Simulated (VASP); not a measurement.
# CsCuCl2 (Pmm2) in VASP: single point with LDA

Aim: the single point of CsCuCl2 with LDA.

Everything below comes from runs of VASP 6.6.1. Logs are shortened: lines on timing, memory, paths and dates and some standing lists are left out, and cuts for length are marked.

### Step 1. The cell of the first run

It takes space group Pmm2 (No. 25, orthorhombic). Conventional cell: a = 4.162 Å, b = 4.183 Å, c = 6.731 Å, α = 90.00°, β = 90.00°, γ = 90.00°. Around Cs (site symmetry mm2) lie 4 Cl at 3.17 Å. Around Cu (site symmetry mm2) lie 4 Cl at 2.30 to 2.31 Å. Around Cl (site symmetry mm2) lie 2 Cu at 2.31 Å. Cl (site symmetry mm2) is surrounded by 2 Cu at 2.30 Å.

The cell was built by a generator and needn't be a form met in nature.

### Step 2. Single point, LDA (strain xx of +0.005, ions relaxed)

Input file INCAR:

```
ALGO = Normal
EDIFF = 1E-7
ENCUT = 520
GGA = CA
ISIF = 2
ISMEAR = 0
LASPH = True
LCHARG = False
LREAL = False
LWAVE = False
NBANDS = 25
NELM = 60
PREC = Accurate
SIGMA = 0.01
```

Input file KPOINTS:

```
k-points
0
Gamma
  6 6 4
```

Input file POSCAR:

```
CsCuCl2
1.0
    4.1828630775      0.0000000000      0.0000000000
    0.0000000000      4.1620528134      0.0000000000
    0.0000000000      0.0000000000      6.7307720972
Cs Cu Cl
1 1 2
Direct
    0.0000000000      0.0000000000     -0.0003480745
    0.5000000000      0.5000000000      0.4996618699
    0.0000000000      0.5000000000      0.3554928717
    0.5000000000      0.0000000000      0.6451933329
```

Potentials or basis: VASP PAW LDA potentials, release 64 (Cs_sv, Cu, Cl).

Run with:

```
$ cat potpaw_LDA.64/Cs_sv/POTCAR potpaw_LDA.64/Cu/POTCAR potpaw_LDA.64/Cl/POTCAR > POTCAR
$ mpirun -np 1 vasp_std > vasp.out
```

OUTCAR:

```text
EDIFF = 1E-7
   ENCUT = 520
   GGA = CA
   ISIF = 2
   ISMEAR = 0
   LASPH = True
   LREAL = False
   NELM = 60
   PREC = Accurate

 ion  position               nearest neighbor table
   1  0.000  0.000  1.000-
   2  0.500  0.500  0.500-   4 2.30   4 2.30   3 2.31   3 2.31
   3  0.000  0.500  0.355-   2 2.31   2 2.31
   4  0.500  0.000  0.645-   2 2.30   2 2.30

  LATTYP: Found a simple orthorhombic cell.
 ALAT       =     4.1620528134
 B/A-ratio  =     1.0050000000
 C/A-ratio  =     1.6171760424

  Lattice vectors:

 A1 = (   0.0000000000,  -4.1620528134,   0.0000000000)
 A2 = (   4.1828630775,   0.0000000000,   0.0000000000)
 A3 = (   0.0000000000,   0.0000000000,   6.7307720972)

Analysis of symmetry for initial positions (statically):
=====================================================================
 Subroutine PRICEL returns:
 Original cell was already a primitive cell.

 Routine SETGRP: Setting up the symmetry group for a
 simple orthorhombic supercell.

 Subroutine GETGRP returns: Found  4 space group operations
 (whereof  4 operations were pure point group operations)
 out of a pool of  8 trial point group operations.

The static configuration has the point symmetry C_2v.

Analysis of symmetry for dynamics (positions and initial velocities):
=====================================================================
 Subroutine PRICEL returns:
 Original cell was already a primitive cell.

 Routine SETGRP: Setting up the symmetry group for a
 simple orthorhombic supercell.

 Subroutine GETGRP returns: Found  4 space group operations
 (whereof  4 operations were pure point group operations)
 out of a pool of  8 trial point group operations.

The dynamic configuration has the point symmetry C_2v.

 Subroutine INISYM returns: Found  4 space group operations
 (whereof  4 operations are pure point group operations),
 and found     1 'primitive' translations

----------------------------------------------------------------------------------------

                                     Primitive cell

  volume of cell :     117.1780

  direct lattice vectors                    reciprocal lattice vectors
     4.182863078  0.000000000  0.000000000     0.239070699  0.000000000  0.000000000
     0.000000000  4.162052813  0.000000000     0.000000000  0.240266053  0.000000000
     0.000000000  0.000000000  6.730772097     0.000000000  0.000000000  0.148571365

  length of vectors
     4.182863078  4.162052813  6.730772097     0.239070699  0.240266053  0.148571365

  position of ions in fractional coordinates (direct lattice)
     0.000000000  0.000000000  0.999651925
     0.500000000  0.500000000  0.499661870
     0.000000000  0.500000000  0.355492872
     0.500000000  0.000000000  0.645193333

  ion indices of the primitive-cell ions
   primitive index   ion index
                 1           1
                 2           2
                 3           3
                 4           4

----------------------------------------------------------------------------------------

 KPOINTS: k-points

Automatic generation of k-mesh.
 Grid dimensions read from file:
 generate k-points for:    6    6    4

 Generating k-lattice:

  Cartesian coordinates                     Fractional coordinates (reciprocal lattice)
     0.039845117  0.000000000  0.000000000     0.166666667  0.000000000  0.000000000
     0.000000000  0.040044342  0.000000000     0.000000000  0.166666667  0.000000000
     0.000000000  0.000000000  0.037142841     0.000000000  0.000000000  0.250000000

  Length of vectors
     0.039845117  0.040044342  0.037142841

  Shift w.r.t. Gamma in fractional coordinates (k-lattice)
     0.000000000  0.000000000  0.000000000

 Subroutine IBZKPT returns following result:
 ===========================================

 Found     48 irreducible k-points:

 Following reciprocal coordinates:
            Coordinates               Weight
  0.000000  0.000000  0.000000      1.000000
  0.166667  0.000000  0.000000      2.000000
  0.333333  0.000000  0.000000      2.000000
  0.500000  0.000000  0.000000      1.000000
  0.000000  0.166667  0.000000      2.000000
  0.166667  0.166667  0.000000      4.000000
[... 16 lines left out ...]
  0.333333  0.166667  0.250000      8.000000
  0.500000  0.166667  0.250000      4.000000
 [... further k-points ...]
   k-points           NKPTS =     48   k-points in BZ     NKDIM =     48   number of bands    NBANDS=     25
   number of dos      NEDOS =    301   number of ions     NIONS =      4
   total plane-waves  NPLWV =  51200
   dimension x,y,z NGX =    32 NGY =   32 NGZ =   50
   dimension x,y,z NGXF=    64 NGYF=   64 NGZF=  100
   ions per type =               1   1   2
   NGX,Y,Z   is equivalent  to a cutoff of  12.72, 12.78, 12.35 a.u.
   NGXF,Y,Z  is equivalent  to a cutoff of  25.44, 25.56, 24.70 a.u.
 SYSTEM =  unknown system
   PREC   = accura    normal or accurate (medium, high low for compatibility)
   ISTART =      0    job   : 0-new  1-cont  2-samecut
   ICHARG =      2    charge: 1-file 2-atom 10-const
   ISPIN  =      1    spin polarized calculation?
   LNONCOLLINEAR =      F non collinear calculations
   LSORBIT =      F    spin-orbit coupling
   LASPH  =      T    aspherical Exc in radial PAW
   ENCUT  =  520.0 eV  38.22 Ry    6.18 a.u.   7.78  7.74 12.51*2*pi/ulx,y,z
   NELM   =     60;   NELMIN=  2; NELMDL= -5     # of ELM steps
   EDIFF  = 0.1E-06   stopping-criterion for ELM
   LREAL  =      F    real-space projection
   EDIFFG = 0.1E-05   stopping-criterion for IOM
   NSW    =      0    number of steps for IOM
   IBRION =     -1    ionic relax: 0-MD 1-quasi-New 2-CG
   NFREE  =      0    steps in history (QN), initial steepest desc. (CG)
   ISIF   =      2    stress and relaxation
   ISYM   =      2    0-nonsym 1-usesym 2-fastsym
   POTIM  = 0.5000    time-step for ionic-motion
   TEBEG  =    0.0;   TEEND  =   0.0 temperature during run
   PSTRESS=    0.0 pullay stress
   NELECT =      34.0000    total number of electrons
   NUPDOWN=      -1.0000    fix difference up-down
   EMIN   =  10.00;   EMAX   =-10.00  energy-range for DOS
   EFERMI =   0.00;   METHOD = LEGACY
   ISMEAR =     0;   SIGMA  =   0.01  broadening in eV -4-tet -1-fermi 0-gaus
   EFERMI_NEDOS =   21; number of points for ismear=-14 and -15
   IALGO  =     38    algorithm
   IMIX   =      4    mixing-type and parameters
     AMIX     =   0.40;   BMIX     =  1.00
     AMIX_MAG =   1.60;   BMIX_MAG =  1.00
  volume/ion in A,a.u.               =      29.29       197.69
  Fermi-wavevector in a.u.,A,eV,Ry     =   1.083808  2.048101 15.981950  1.174640
  Thomas-Fermi vector in A             =   2.219883
   LORBIT       =      0    0 simple, 1 ext, 2 COOP (PROOUT), +10 PAW based schemes
   GGA     = CA    functional components
   LHFCALC =     F    Hartree Fock is set to
   AEXX    =    0.0000 exact exchange contribution
   IVDW    =     0    specifies the selected vdW correction
   LEPSILON=     F    determine dielectric tensor
   LRPA    =     F    only Hartree local field effects (RPA)
 non-spin polarized calculation
 Gauss-broadening in eV      SIGMA  =   0.01
  energy-cutoff  :      520.00
  volume of cell :      117.18
 maximum number of plane-waves:      3184
 NGX is ok and might be reduce to    32
   NGX = 15   NGY = 15   NGZ = 25

 number of electron      34.0000010 magnetization

 Free energy of the ion-electron system (eV)
  ---------------------------------------------------
  ext. energy  EPLUGINS =         0.00000000
  ---------------------------------------------------
  free energy    TOTEN  =       -14.47375030 eV

  energy without entropy =      -14.47375030  energy(sigma->0) =      -14.47375030

 E-fermi :   2.2489     XC(G=0):  -8.6195

 val. band max:        2.1137610993   @ k =   0.1667   0.1667   0.0000
 cond. band min:       3.1238813699   @ k =   0.0000   0.0000   0.0000
 fundamental gap:      1.0101202706
 Fermi energy:         2.2489276715

 k-point     1 :       0.0000    0.0000    0.0000
  band No.  band energies     occupation
      1     -19.7174      2.00000
      2     -13.4390      2.00000
      3     -12.9691      2.00000
      4      -6.4565      2.00000
      5      -6.3257      2.00000
      6      -6.3102      2.00000
[... 17 lines left out ...]
     24       8.7803      0.00000
     25       9.7022      0.00000

 k-point     2 :       0.1667    0.0000    0.0000
  band No.  band energies     occupation
      1     -19.6993      2.00000
      2     -13.3922      2.00000
      3     -12.9800      2.00000
      4      -6.5524      2.00000
      5      -6.4564      2.00000
      6      -6.2881      2.00000
[... 17 lines left out ...]
     24       8.6553      0.00000
     25       8.9310      0.00000

 k-point     3 :       0.3333    0.0000    0.0000
  band No.  band energies     occupation
      1     -19.6627      2.00000
      2     -13.2790      2.00000
      3     -13.0217      2.00000
      4      -6.9151      2.00000
      5      -6.4982      2.00000
      6      -6.2430      2.00000
[... 17 lines left out ...]
     24       8.6036      0.00000
     25       9.0120      0.00000

 k-point     4 :       0.5000    0.0000    0.0000
  band No.  band energies     occupation
      1     -19.6442      2.00000
      2     -13.1905      2.00000
      3     -13.0744      2.00000
      4      -7.0790      2.00000
      5      -6.5182      2.00000
      6      -6.2201      2.00000
[... 17 lines left out ...]
     24       8.6033      0.00000
     25       9.4875      0.00000

 k-point     5 :       0.0000    0.1667    0.0000
  band No.  band energies     occupation
      1     -19.6985      2.00000
      2     -13.3905      2.00000
      3     -12.9801      2.00000
      4      -6.5457      2.00000
      5      -6.4546      2.00000
      6      -6.3025      2.00000
[... 17 lines left out ...]
     24       8.6261      0.00000
     25       8.8997      0.00000

 k-point     6 :       0.1667    0.1667    0.0000
  band No.  band energies     occupation
      1     -19.6806      2.00000
      2     -13.3465      2.00000
      3     -12.9877      2.00000
      4      -6.5294      2.00000
      5      -6.5226      2.00000
      6      -6.4414      2.00000
[... 17 lines left out ...]
     24       8.4641      0.00000
     25       8.7936      0.00000
[... 393 lines left out ...]
 k-point    21 :       0.0000    0.1667    0.2500
  band No.  band energies     occupation
      1     -19.6980      2.00000
      2     -13.4371      2.00000
      3     -12.9300      2.00000
      4      -6.5412      2.00000
      5      -6.4531      2.00000
      6      -6.3002      2.00000
[... 17 lines left out ...]
     24       8.7706      0.00000
     25       8.7932      0.00000

 k-point    22 :       0.1667    0.1667    0.2500
  band No.  band energies     occupation
      1     -19.6802      2.00000
      2     -13.3873      2.00000
      3     -12.9448      2.00000
      4      -6.5317      2.00000
      5      -6.5105      2.00000
      6      -6.4465      2.00000
[... 17 lines left out ...]
     24       8.5305      0.00000
     25       9.1084      0.00000

 k-point    23 :       0.3333    0.1667    0.2500
  band No.  band energies     occupation
      1     -19.6440      2.00000
      2     -13.2641      2.00000
      3     -12.9976      2.00000
      4      -6.8989      2.00000
      5      -6.4918      2.00000
      6      -6.4376      2.00000
[... 17 lines left out ...]
     24       8.8039      0.00000
     25       9.3357      0.00000

 k-point    24 :       0.5000    0.1667    0.2500
  band No.  band energies     occupation
      1     -19.6257      2.00000
      2     -13.1577      2.00000
      3     -13.0689      2.00000
      4      -7.0681      2.00000
      5      -6.4949      2.00000
      6      -6.4168      2.00000
[... 17 lines left out ...]
     24       9.4948      0.00000
     25       9.6065      0.00000

 [... further k-points ...]
[... 5 lines left out ...]
  --------------------------------------------------------------------------------------
  -------------------------------------------------------------------------------------
  Total       -0.0464848      0.0466666     -0.0105129      0.0000000      0.0000000      0.0000000
  in kB       -0.6355878      0.6380729     -0.1437431      0.0000000      0.0000000      0.0000000
  external PRESSURE =      -0.0470860 kB  Pullay stress =       0.0000000 kB

 VOLUME and BASIS-vectors are now :
 -----------------------------------------------------------------------------
  energy-cutoff  :      520.00
  volume of cell :      117.18
      direct lattice vectors                 reciprocal lattice vectors
     4.182863078  0.000000000  0.000000000     0.239070699  0.000000000  0.000000000
     0.000000000  4.162052813  0.000000000     0.000000000  0.240266053  0.000000000
     0.000000000  0.000000000  6.730772097     0.000000000  0.000000000  0.148571365

 POSITION                                       TOTAL-FORCE (eV/Angst)
 -----------------------------------------------------------------------------------
      0.00000      0.00000      6.72843         0.000000      0.000000      0.000004
      2.09143      2.08103      3.36311         0.000000      0.000000     -0.000757
      0.00000      2.08103      2.39274         0.000000      0.000000      0.001403
      2.09143      0.00000      4.34265         0.000000      0.000000     -0.000650
 -----------------------------------------------------------------------------------
    total drift:                                0.000000     -0.000000     -0.000047

  FREE ENERGIE OF THE ION-ELECTRON SYSTEM (eV)
  ---------------------------------------------------
  free  energy   TOTEN  =       -14.4737502988 eV

  energy  without entropy=      -14.4737502988  energy(sigma->0) =      -14.47375030
```

Wall time 51 s (1 thread of Intel Xeon 6975P-C (Granite Rapids), shared host); peak memory 0.27 GiB.

What came out:

```
Free energy            : -14.4738 eV
Pressure               : 0.0 GPa
Band gap on the k mesh : 1.01 eV, indirect (least direct gap 1.16 eV)
```

Caveat: spin-orbit coupling is left out, which moves the levels of the heavy elements. A k mesh can miss the band edges.
